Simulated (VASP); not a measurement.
Input of a VASP 6.6.1 run:

File INCAR:

```
SYSTEM = SnCl2
  PREC = Accurate
  ENCUT = 520
  EDIFF = 1E-7
  ISMEAR = 0
  SIGMA = 0.02
  LREAL = .False.
  LASPH = .True.
  NELM = 100
  ALGO = Fast
  ISIF = 2
  LWAVE = .False.
  LCHARG = .False.
  LDIPOL = .True.
  IDIPOL = 3
  DIPOL = 0.5 0.5 0.500
  GGA = PE
  IVDW = 12
  IBRION = 2
  NSW = 60
  EDIFFG = -0.01
```

File KPOINTS:

```
Automatic mesh
0
Gamma
  9 9 1
  0 0 0
```

Contents of POSCAR:

```
SnCl2
1.0
    4.3139542750      0.0000000000      0.0000000000
   -2.1569771375      3.7359939929      0.0000000000
    0.0000000000      0.0000000000     32.0000000000
Sn Cl
1 2
Direct
    0.0000000000      0.0000000000      0.5000000000
    0.3333333333      0.6666666667      0.5474530904
    0.6666666667      0.3333333333      0.4525469096
```

Potentials or basis: VASP PAW PBE potentials, release 64 (Sn_d, Cl).

Command:

```console
$ cat potpaw_PBE.64/Sn_d/POTCAR potpaw_PBE.64/Cl/POTCAR > POTCAR
$ mpirun -np 1 vasp_std > vasp.out
```

**Question.** Estimate the band gap on the k mesh.

**Answer.** 2.34 eV, indirect (least direct gap 3.17 eV).

**Question.** Predict the dispersion energy per atom.

**Answer.** -0.139 eV.

The path:
| step | energy change (eV) | largest force (eV/Å) | pressure (GPa) |
| --- | --- | --- | --- |
| 1 | 0.0000 | 0.1722 | -0.24 |
| 2 | -0.0027 | 0.1480 | -0.22 |
| 3 | -0.0081 | 0.0699 | -0.16 |
| 4 | -0.0068 | 0.0994 | -0.01 |
| 5 | -0.0096 | 0.0015 | -0.10 |

Caveat: spin-orbit coupling is left out, which moves the levels of the heavy elements.

Timing: the PBE+D3(BJ) relaxation behind this (3 atoms in its input) took 10 min of wall time on one MPI rank of Intel Xeon 6975P-C (Granite Rapids). The host was shared with other jobs, which can slow a run.
